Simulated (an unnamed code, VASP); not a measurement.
# SnTe (honeycomb SnTe bilayer, AB) in two plane-wave programs

Aim: how closely do two programs agree when they are given the same cell, functional and k mesh? Of the first pair: The structure shown is the start of the unnamed-code relaxation below; VASP solves that cell, so the two are compared at the walk's first step.

Main program and level: unnamed code; plane waves, with VASP 6.6.1 beside it; LDA.

### Step 1. Set-up

The cell holds 4 atoms: 2 Te and 2 Sn. Its edges and angles: a = 4.180 Å, b = 4.180 Å, c = 44.030 Å, α = 90.0°, β = 90.0°, γ = 120.0°. Vacuum lies along c.

### Step 2. The unnamed code: relaxation, LDA

The unnamed code runs on its default PAW (the set named soft_2) files.

The two programs are compared at the cell with which this relaxation starts, whose forces are those of its first step.

Contents of input.yaml:

```yaml
crystal:
  lattice:
    - [4.18, 0.0, 0.0]
    - [-2.09, 3.6199861878, 0.0]
    - [0.0, 0.0, 44.0300000007]
  atoms:
    - { symbol: Te, position: [0.6666666667, 0.3333333333, 0.4258460141] }
    - { symbol: Sn, position: [0.3333333333, 0.6666666667, 0.4642289348] }
    - { symbol: Te, position: [0.0, 0.0, 0.5357710652] }
    - { symbol: Sn, position: [0.6666666667, 0.3333333333, 0.5741539859] }
  periodic: [true, true, false]
kpoints:
  mp_grid: { grid: [12, 12, 1] }
hamiltonian:
  xc: lda
scf:
  occupations: { method: fermi_dirac, width: 0.05 }
  convergence: { dr2_threshold: 1.0e-09 }
relax:
  f_tol: 0.004
  max_steps: 90
  cell: {}
output:
  write_potential: true
  write_density: true
  volumetric_format: npy
```

On the command line:

```console
> dft run input.yaml --threads 4 --pin off --max-ram 6144MiB --backend cpu --events-out ev --progress --plain --runs-dir out
```

Numbers of over 12 decimals in the logs are rounded to 6 here.

What it wrote:

```text
Warning: relax.cell: scf.convergence.dr2_threshold = 1e-9 eV is looser than the 1.46390968582e-10 eV advised for a relaxation that steers and ends on the stress (1e-10 eV for each atom of the cell: 4, times the square of relax.cell.stress_2d_tol = 0.05 N/m over 16.5 Å (the atoms' height at the walk's start and 5 Å past either face), 3.025e-2 GPa, over a crystal's default 0.05). What an SCF threshold leaves in a stress goes as its square root, and in the free energy as the threshold itself, and one threshold admits the most on a small cell: [figures from the program's tests cut] Set scf.convergence.dr2_threshold to 1.46390968582e-10 eV or tighter. [rest of the remark cut]
Engine: dft, aarch64-unknown-linux-gnu
Pseudopotentials: kind: paw
Pseudopotential: Te, paw, valence charge 16, recommended cutoff 420 eV (normal), Te.paw
Pseudopotential: Sn, paw, valence charge 14, recommended cutoff 420 eV (normal), Sn.paw
Functional definition: SPW92
  exchange = slater_x
  correlation = pw_c
Crystal: 4 atoms, lattice volume = 666.242 Å³
Basis set: ecut = 420 eV, 12873 PW (Γ)
Bands: 36, of which v1, the nominal top of the filled ones, is band 30 counted from 1 (29 counted from 0)
Symmetry: 6 space group operations
Space group: P3m1 (ITA 156), of the structure as read, at distance tolerance 8.7e-5 Å
k-points: 19 of 144 (time reversal used)
Non-local potential: Te, projectors of the file, l = 0: 2, l = 1: 2, l = 2: 2, l = 3: 2
Non-local potential: Sn, projectors of the file, l = 0: 2, l = 1: 2, l = 2: 2, l = 3: 2
PAW form: soft (Blöchl's): semilocal exchange-correlation on the pseudo side does not see the compensation charge
PAW frozen core: Te, regenerated for the run's functional, and the local potential with it (the file was generated under x = pbe(κ = 0.804, μ = 0.219515), c = pbe(β = 0.066725))
PAW frozen core: Sn, regenerated for the run's functional, and the local potential with it (the file was generated under x = pbe(κ = 0.804, μ = 0.219515), c = pbe(β = 0.066725))
PAW one-centre angular grid: Te, 590 points (default); XC on 64 Gauss nodes
PAW one-centre angular grid: Sn, 590 points (default); XC on 64 Gauss nodes
Initial density: superposition of atomic densities (neutral atoms: chi_scale 0, normalization atom), corrected by the library's trained network
Initial wavefunctions: pseudopotential atomic-orbital guess
Functional: x = slater, c = lda
SCF iter   1: F=—  HF=-25413.623150 eV  |F-HF|=—  |Δ(HF+E_count)|=         —  Δρ=2.31e-3  dr2=1.04e-1  ethr=1.77e-3  ⟨swp⟩=15.7  Hψ=4476  notcnv=0
preconditioner: auto → Resta (q_TF=auto, 1.827 Å⁻¹)  ε∞=1.8  [insulator: Δε(μ)=0.820 eV  Ē_g=7.368 eV  σ=0.050 eV  W_gap=1.00  n_scr=66 (ndim 8)  ℏωp=6.4 eV  f_vac=0.756  D(μ)=0.00/eV (n_scr^D=0)  ε∞_Penn≈1.8  vacuum switching on, ρ_ref=3.9e-3 e/Å³]
SCF iter   2: F=—  HF=-25413.625744 eV  |F-HF|=—  |Δ(HF+E_count)|=   2.59e-3  Δρ=1.76e-3  dr2=3.82e-1  ethr=1.74e-4  ⟨swp⟩=4.7  Hψ=1538  notcnv=0  defer=14
SCF iter   3: F=—  HF=-25413.607264 eV  |F-HF|=—  |Δ(HF+E_count)|=   1.85e-2  Δρ=1.16e-3  dr2=1.15e-1  ethr=1.74e-4  ⟨swp⟩=4.3  Hψ=1078  notcnv=0  defer=14
SCF iter   4: F=—  HF=-25413.599039 eV  |F-HF|=—  |Δ(HF+E_count)|=   8.23e-3  Δρ=5.06e-4  dr2=1.46e-2  ethr=1.74e-4  ⟨swp⟩=2.2  Hψ=950  notcnv=0  defer=14
SCF iter   5: F=—  HF=-25413.598144 eV  |F-HF|=—  |Δ(HF+E_count)|=   8.95e-4  Δρ=1.92e-4  dr2=1.93e-3  ethr=2.44e-5  ⟨swp⟩=2.3  Hψ=827  notcnv=0  defer=14
SCF iter   6: F=—  HF=-25413.597972 eV  |F-HF|=—  |Δ(HF+E_count)|=   1.72e-4  Δρ=8.90e-5  dr2=8.06e-5  ethr=3.21e-6  ⟨swp⟩=2.3  Hψ=822  notcnv=0  defer=14
SCF iter   7: F=—  HF=-25413.597971 eV  |F-HF|=—  |Δ(HF+E_count)|=   1.51e-6  Δρ=3.20e-5  dr2=3.32e-5  ethr=1.34e-7  ⟨swp⟩=2.9  Hψ=1177  notcnv=0  defer=14
SCF iter   8: F=—  HF=-25413.597969 eV  |F-HF|=—  |Δ(HF+E_count)|=   1.27e-6  Δρ=1.32e-5  dr2=4.26e-6  ethr=5.53e-8  ⟨swp⟩=2.0  Hψ=832  notcnv=0  defer=14
SCF iter   9: F=—  HF=-25413.597821 eV  |F-HF|=—  |Δ(HF+E_count)|=   1.48e-4  Δρ=2.40e-6  dr2=1.15e-7  ethr=7.10e-9  ⟨swp⟩=2.3  Hψ=1127  notcnv=0  defer=14
SCF iter  10: F=—  HF=-25413.597821 eV  |F-HF|=—  |Δ(HF+E_count)|=   4.61e-8  Δρ=1.03e-6  dr2=7.36e-9  ethr=1.92e-10  ⟨swp⟩=3.2  Hψ=1323  notcnv=0  defer=14
SCF iter  11: F=—  HF=-25413.597821 eV  |F-HF|=—  |Δ(HF+E_count)|=   1.03e-9  Δρ=3.36e-7  dr2=7.05e-9  ethr=1.23e-11  ⟨swp⟩=2.9  Hψ=1263  notcnv=0  defer=14
[...]
SCF iter   6: F=-25413.765731 eV  HF=-25413.765731 eV  |F-HF|=4.58e-10  |Δ(HF+E_count)|=  2.91e-11  Δρ=1.19e-7  dr2=6.55e-10  ethr=1.67e-12  ⟨swp⟩=10.5  Hψ=4409  notcnv=0
SCF 9 converged in 6 iterations: F = -25413.765731 eV  dr2 = 6.55e-10
relax step   9: F+E_penalty+E_count = -25413.76573053 eV  Δ(F+E_penalty+E_count) = -5.820e-6 eV  max|allowed force component| = 1.839e-4 eV/Å  Δτ_max = 0.0009 Å  P = -0.000 N/m  Ω = 672.815 Å³  energy of the carried Pulay correction = -2.391e-4 eV  fix = [c, alpha, beta]  reactions: c -0.000 N/m  (6 SCF iters, accepted)
Initial wavefunctions: pseudopotential atomic-orbital guess (no wavefunctions were taken with the density)
iter 1 solved again at ethr=1.80e-6 eV; its pass at ethr=3.10e-3 eV (dr2=1.08e-3 eV) is discarded
SCF iter   1: F=—  HF=-25413.764955 eV  |F-HF|=—  |Δ(HF+E_count)|=         —  Δρ=4.56e-5  dr2=3.61e-7  ethr=1.80e-6  ⟨swp⟩=5.2  Hψ=6881  notcnv=0
eigensolver tolerance schedule: the retry pair's looser diagonalisation over-reported the residual by 2985.69 of it (diagonalisation noise at an unbounded share of the residual, at the tolerance the schedule requests for it); recorded, not acted on — ethr = c·dr2/N_el stays at c = 1.0e-1
preconditioner: auto → LDOS  [insulator: Δε(μ)=0.244 eV  Ē_g=7.787 eV  σ=0.050 eV  W_gap=0.84  n_scr=78 (ndim 8)  ℏωp=6.4 eV  f_vac=0.778  D(μ)=0.36/eV (n_scr^D=4)  ε∞_Penn≈1.7  β→1.0]
SCF iter   2: F=—  HF=-25413.765992 eV  |F-HF|=—  |Δ(HF+E_count)|=   1.04e-3  Δρ=2.80e-6  dr2=2.92e-7  ethr=6.02e-10  ⟨swp⟩=4.5  Hψ=1795  notcnv=0
SCF iter   3: F=—  HF=-25413.765981 eV  |F-HF|=—  |Δ(HF+E_count)|=   1.15e-5  Δρ=2.62e-6  dr2=5.31e-7  ethr=4.87e-10  ⟨swp⟩=3.7  Hψ=1272  notcnv=0
SCF iter   4: F=—  HF=-25413.765988 eV  |F-HF|=—  |Δ(HF+E_count)|=   7.84e-6  Δρ=7.63e-7  dr2=4.80e-9  ethr=4.87e-10  ⟨swp⟩=2.1  Hψ=755  notcnv=0
SCF iter   5: F=—  HF=-25413.765992 eV  |F-HF|=—  |Δ(HF+E_count)|=   3.05e-6  Δρ=2.21e-7  dr2=1.00e-9  ethr=8.00e-12  ⟨swp⟩=4.2  Hψ=1790  notcnv=0
SCF iter   6: F=-25413.765992 eV  HF=-25413.765992 eV  |F-HF|=5.68e-10  |Δ(HF+E_count)|=   5.65e-7  Δρ=5.57e-8  dr2=2.71e-10  ethr=1.67e-12  ⟨swp⟩=14.8  Hψ=4926  notcnv=0
SCF 10 converged in 6 iterations: F = -25413.765992 eV  dr2 = 2.71e-10
relax step  10: F+E_penalty+E_count = -25413.76599208 eV  Δ(F+E_penalty+E_count) = -2.615e-4 eV  max|allowed force component| = 1.364e-4 eV/Å  Δτ_max = 0.0000 Å  P = +0.001 N/m  Ω = 672.815 Å³  fix = [c, alpha, beta]  reactions: c +0.000 N/m  stress off target by 1.36e-3 N/m on what of the cell is left free  SCF on the basis re-selected at this cell (its energy is not comparable with the rows above)  (6 SCF iters)
basis re-selected at this cell: Δ(F+E_penalty+E_count) = -2.615e-4 eV, ΔP = +0.002 N/m vs the last step (what re-selecting the basis moved, of the pressure what is left beyond the Pulay correction that the steps carried, after the strain that the cell walked since its last selection, with what the two solves' SCF thresholds leave and, on support functions, any second-order correction that the steps lacked; it is no m [...]
WARN: The output density's exchange-correlation potential varies sharply where the density is thin. Do not read a vacuum level from v_tot or v_xc, or from such a field of the output density. On a cell that repeats whose density bears no net charge and no dipole along the vacuum's axis use v_es (v_loc + v_h of the components); under efield.dipole_correction with no amplitude use v_es + v_field, which holds any externa [...]
SCF converged after 6 iterations
Free energy (F): -25413.765992 eV
Harris-Foulkes:  -25413.765992 eV  (|F-HF|=5.68e-10)
Internal energy: -25413.762292 eV  (E = F + TS)
E sigma→0 (E₀):  -25413.764142 eV
Entropy (-TS):   -0.003700 eV (-0.925 meV/atom)
Fermi energy:    -4.232637 eV
--- Per-component energies (eV) ---
  E_band       = -1544.616379
  E_kinetic    = 738.431175
  E_local      = -185925.599056  (includes V_loc(G=0)·N_el)
  E_nonlocal   = -665.769950
  E_hartree    = 93092.340213
  E_xc         = -1006.301834
  E_vxc        = -407.225710  (∫ρ·V_xc dr)
  E_paw        = -17005.954546  (= ΣΔE_a)
  E_vpaw       = -1469.133997  (= ΣTr[D̂ρ^β])
  E_aug_tail   = -0.000424  (compensation charges beyond the density's cutoff)
  E_ewald      = 85356.885010
  E_core_change = 2.207119  (= ΣΔE_core)
  E_smearing   = -0.003700  (= −TS)
  E_closure    = -0.000000  (closes the sum)
  Σ components = -25413.765992   (vs F -25413.765992, Δ=0.00e0)
--- Forces (eV/Å), atoms counted from 1 ---
  atom   1  Te    -0.00000000    -0.00000000    -0.00009675
  atom   2  Sn     0.00000000     0.00000000     0.00009589
  atom   3  Te     0.00000000    -0.00000000     0.00016078
  atom   4  Sn    -0.00000000    -0.00000000    -0.00006242
  max |Σ_I F_I| component: 9.75e-5 eV/Å
--- 2D stress c σ (N/m, compression-positive) ---
        0.001360       0.000000      -0.000000
       -0.000000       0.001360       0.000000
       -0.000000       0.000000       0.000000
  P = ½ c Tr σ = 0.0014 N/m
--- Band table (eV; the first three rows and the last of 19) ---
  k-point 0: bands = [... 26 lower, -6.2602, -5.5422, -5.5422, -4.6235, -3.9763, -2.6448, -2.6448, -2.0608, ... 2 higher]
  k-point 1: bands = [... 26 lower, -6.2798, -6.0417, -5.6306, -4.3528, -3.7166, -2.8442, -2.5366, -1.8592, ... 2 higher]
  k-point 2: bands = [... 26 lower, -6.7015, -6.1307, -5.8590, -4.7155, -3.4830, -2.5964, -2.3438, -1.9035, ... 2 higher]
  k-point 18: bands = [... 26 lower, -7.6463, -7.4698, -6.4161, -6.2797, -3.3027, -3.1024, -2.3460, -0.9539, ... 2 higher]
  the weakly bound empty levels are not read free of the cell's end (no_gap_told)
--- Relaxed structure (9 steps of the walk, 9 accepted, 1 SCFs on fresh bases) ---
  F+E_penalty+E_count = -25413.76599208 eV   max|allowed force component| = 1.364e-4 eV/Å   (the final SCF, on the basis selected at the relaxed cell)
  cell:  # Å, volume = 672.8146 Å³
    - [4.200568, 0.0, 0]
    - [-2.100284, 3.637799, 0]
    - [0, 0, 44.0300000007]
  atoms:
    - { symbol: Te, position: [0.666667, 0.333333, 0.437576] }
    - { symbol: Sn, position: [0.333333, 0.666667, 0.473456] }
    - { symbol: Te, position: [1.734723475815249e-17, -9.25185853848912e-17, 0.525918] }
    - { symbol: Sn, position: [0.666667, 0.333333, 0.563050] }
```

It took 2.1 min on 4 threads of Arm Neoverse V1, shared host; peak memory 1 GiB.

### Step 3. VASP: single point, LDA, start cell, pair 1

The same cell, functional (in two slightly different forms), mesh and smearing now go to VASP, with its own data sets.

Lines of VASP's logs that name or quote its potential files are left out.

Contents of INCAR:

```
SYSTEM = SnTe
PREC = Accurate
ENCUT = 400
EDIFF = 1E-06
NELM = 120
ISMEAR = -1
SIGMA = 0.05
LREAL = .FALSE.
ALGO = Normal
GGA = PW92
NBANDS = 26
LORBIT = 11
LWAVE = .FALSE.
LCHARG = .FALSE.
ISIF = 2
LDIPOL = .TRUE.
IDIPOL = 3
DIPOL = 0.5 0.5 0.5
LVHAR = .TRUE.
LASPH = .TRUE.
GGA_COMPAT = .FALSE.
EFERMI = MIDGAP
NELMDL = -8
KPAR = 2
```

Contents of POSCAR:

```
SnTe
1.0
    4.1800000000      0.0000000000      0.0000000000
   -2.0900000000      3.6199860000      0.0000000000
    0.0000000000      0.0000000000     44.0300000000
Te Sn
2 2
Direct
    0.6666666667      0.3333333333      0.4258460141
    0.0000000000      1.0000000000      0.5357710652
    0.3333333334      0.6666666666      0.4642289348
    0.6666666667      0.3333333333      0.5741539859
```

Contents of KPOINTS:

```
Automatic mesh
0
Gamma
12 12 1
0 0 0
```

The projector-augmented-wave data sets are Te and Sn_d (LDA family, release 64).

On the command line:

```console
> mpirun -np 2 vasp_std
```

What it wrote:

```text
[banner, memory and clock lines left out]
running    2 mpi-ranks, on    1 nodes
 distrk:  each k-point on    1 cores,    2 groups
 distr:  one band on    1 cores,    1 groups

 POSCAR found type information on POSCAR TeSn
 POSCAR found :  2 types and       4 ions
|                                                                             |
|               ----> ADVICE to this user running VASP <----                  |
|                                                                             |
|     You enforced a specific xc type in the INCAR file but a different       |
|     [... a line on the potential file left out ...]
|     I HOPE YOU KNOW WHAT YOU ARE DOING!                                     |
|                                                                             |

 LDA part: xc-table for (Slater(with rela. corr.)+PW92), standard interpolation
 POSCAR, INCAR and KPOINTS ok, starting setup
 FFT: planning ... GRIDC
 FFT: planning ... GRID_SOFT
 FFT: planning ... GRID
 WAVECAR not read
 entering main loop
       N       E                     dE             d eps       ncg     rms          rms(c)
DAV:   1     0.231552997690E+03    0.23155E+03   -0.14829E+04  1356   0.935E+02
DAV:   2     0.650678830002E+01   -0.22505E+03   -0.22252E+03  1220   0.237E+02
DAV:   3    -0.160336464857E+02   -0.22540E+02   -0.22464E+02  1224   0.896E+01
DAV:   4    -0.169046629176E+02   -0.87102E+00   -0.86985E+00  1286   0.206E+01
DAV:   5    -0.169234386902E+02   -0.18776E-01   -0.18774E-01  1332   0.324E+00
DAV:   6    -0.169242098291E+02   -0.77114E-03   -0.77114E-03  1492   0.577E-01
DAV:   7    -0.169242264008E+02   -0.16572E-04   -0.16572E-04  1494   0.778E-02
DAV:   8    -0.169242269175E+02   -0.51671E-06   -0.51638E-06  1230   0.125E-02    0.647E+00
DAV:   9    -0.167245029358E+02    0.19972E+00   -0.12134E+00  1282   0.589E+00    0.461E+00
DAV:  10    -0.167397787563E+02   -0.15276E-01   -0.10331E+00  1144   0.376E+00    0.122E+00
DAV:  11    -0.166782624425E+02    0.61516E-01   -0.39461E-01  1080   0.287E+00    0.276E-01
DAV:  12    -0.166803768444E+02   -0.21144E-02   -0.33841E-02  1180   0.797E-01    0.277E-01
DAV:  13    -0.166801197724E+02    0.25707E-03   -0.27412E-03  1094   0.254E-01    0.137E-01
DAV:  14    -0.166801562125E+02   -0.36440E-04   -0.12380E-03  1126   0.159E-01    0.114E-01
[...]
DAV:  20    -0.166806008960E+02   -0.23291E-04   -0.28807E-06   936   0.493E-03    0.742E-03
DAV:  21    -0.166806163207E+02   -0.15425E-04   -0.11265E-06   838   0.577E-03    0.377E-03
DAV:  22    -0.166806254564E+02   -0.91357E-05   -0.47257E-07   806   0.306E-03    0.269E-03
DAV:  23    -0.166806364536E+02   -0.10997E-04   -0.58233E-07   804   0.316E-03    0.182E-03
DAV:  24    -0.166806410662E+02   -0.46126E-05   -0.20192E-07   800   0.187E-03    0.182E-03
DAV:  25    -0.166806429061E+02   -0.18400E-05   -0.56807E-08   684   0.112E-03    0.895E-04
DAV:  26    -0.166806450365E+02   -0.21304E-05   -0.11407E-07   698   0.162E-03    0.699E-04
DAV:  27    -0.166806454808E+02   -0.44429E-06   -0.13469E-08   580   0.985E-04
   1 F= -.16680645E+02 E0= -.16680558E+02  d E =-.175367E-03
```

OUTCAR, selected parts (step 3):

```text
ion  position               nearest neighbor table
   1  0.667  0.333  0.426-   3 2.95   3 2.95   3 2.95
   2  0.000  0.000  0.536-   4 2.95   4 2.95   4 2.95
   3  0.333  0.667  0.464-   1 2.95   1 2.95   1 2.95
   4  0.667  0.333  0.574-   2 2.95   2 2.95   2 2.95

  LATTYP: Found a hexagonal cell.
 ALAT       =     4.1800000000
 C/A-ratio  =    10.5334928230

 Subroutine GETGRP returns: Found  6 space group operations
 (whereof  6 operations were pure point group operations)

The static configuration has the point symmetry C_3v.

 Found     19 irreducible k-points:

   k-points           NKPTS =     19   k-points in BZ     NKDIM =     19   number of bands    NBANDS=     26

   dimension x,y,z NGX =    28 NGY =   28 NGZ =  288
   dimension x,y,z NGXF=    56 NGYF=   56 NGZF=  576

   ENCUT  =  400.0 eV  29.40 Ry    5.42 a.u.   6.82  6.82 71.80*2*pi/ulx,y,z

   NELECT =      40.0000    total number of electrons

 k-points in reciprocal lattice and weights: Automatic mesh
   0.00000000  0.00000000  0.00000000       0.007
   0.08333333  0.00000000  0.00000000       0.042
   0.16666667 -0.00000000  0.00000000       0.042
   0.25000000 -0.00000000  0.00000000       0.042
   0.33333333 -0.00000000  0.00000000       0.042
   0.41666667  0.00000000  0.00000000       0.042
   0.50000000 -0.00000000  0.00000000       0.021
   0.08333333  0.08333333  0.00000000       0.042
   0.16666667  0.08333333  0.00000000       0.083
[...]
0.33333333  0.25000000  0.00000000       0.083
   0.33333333  0.33333333  0.00000000       0.014

 dipolmoment           0.000000      0.000000     -0.091158 electrons x Angstroem

 average (electrostatic) potential at core
       1 -97.3846       2 -98.0050       3-109.0643       4-109.6181

 E-fermi :  -2.3512

 k-point     1 :       0.0000    0.0000    0.0000
  band No.  band energies     occupation
    ...
     16      -3.7573      2.00000
     17      -3.7573      2.00000
     18      -3.1354      2.00000
     19      -3.1354      2.00000
     20      -2.8423      1.99989
     21      -1.7258      0.00001
     22      -0.5302      0.00000
     23      -0.1166      0.00000
     24      -0.1166      0.00000
     25       0.5145      0.00000
    ...

 k-point     2 :       0.0833    0.0000    0.0000
  band No.  band energies     occupation
    ...
     16      -4.0840      2.00000
     17      -3.8715      2.00000
     18      -3.7164      2.00000
     19      -3.2464      2.00000
     20      -2.6868      1.99757
     21      -1.3733      0.00000
     22      -0.4966      0.00000
     23      -0.0459      0.00000
     24      -0.0236      0.00000
     25       0.3562      0.00000
    ...

 k-point     3 :       0.1667   -0.0000    0.0000
  band No.  band energies     occupation
    ...
     16      -4.5750      2.00000
     17      -4.1458      2.00000
     18      -4.1219      2.00000
     19      -3.5146      2.00000
     20      -2.7802      1.99962
     21      -1.3713      0.00000
     22      -0.6388      0.00000
     23       0.0658      0.00000
     24       0.1429      0.00000
     25       0.6686      0.00000
    ...

  Total       -1.9654324     -1.9654321     -2.1151885      0.0000000      0.0000000      0.0000000
  in kB       -4.7264691     -4.7264686     -5.0866025      0.0000000      0.0000000      0.0000000
  external PRESSURE =      -4.8465134 kB  Pullay stress =       0.0000000 kB

  energy-cutoff  :      400.00
  volume of cell :      666.24
      direct lattice vectors                 reciprocal lattice vectors
     4.180000000  0.000000000  0.000000000     0.239234450  0.138122081  0.000000000
    -2.090000000  3.619986000  0.000000000     0.000000000  0.276244162  0.000000000
     0.000000000  0.000000000 44.030000000     0.000000000  0.000000000  0.022711787

 POSITION                                       TOTAL-FORCE (eV/Angst)
 -----------------------------------------------------------------------------------
      2.09000      1.20666     18.75000        -0.000000      0.000000      0.491066
      0.00000      0.00000     23.59000        -0.000000      0.000000      0.224390
      0.00000      2.41332     20.44000         0.000000     -0.000000     -0.312927
      2.09000      1.20666     25.28000         0.000000      0.000000     -0.402530
 -----------------------------------------------------------------------------------
    total drift:                               -0.000000     -0.000002      0.000486

  FREE ENERGIE OF THE ION-ELECTRON SYSTEM (eV)
  ---------------------------------------------------
  free  energy   TOTEN  =       -16.6806454808 eV

  energy  without entropy=      -16.6804701133  energy(sigma->0) =      -16.68055780

 vacuum level on the upper side and lower side of the slab         1.540         2.631

 total charge
# of ion       s       p       d       tot
------------------------------------------
    1        1.398   1.956   0.023   3.378
    2        1.400   1.944   0.028   3.372
    3        1.332   0.855   9.967  12.153
    4        1.329   0.864   9.963  12.157
--------------------------------------------------
tot          5.459   5.620  19.981  31.059

[... 3 further parts left out ...]
```

[end of part 1 of 2]

[Lines on the potential files, build, host, timing and source positions are cut from VASP's logs without a mark.]

[Logs are printed without paths, hosts, clocks, repeated set-up lines and the standing remarks that a program may print on its own settings, such as how far it seeks lower states.]

[Hosts, paths, dates, database ids (printed as entryN), source tags and the programs' standing remarks are cut or masked in the printed files.]

[VASP runs that did not converge can be left out without a line of their own.]
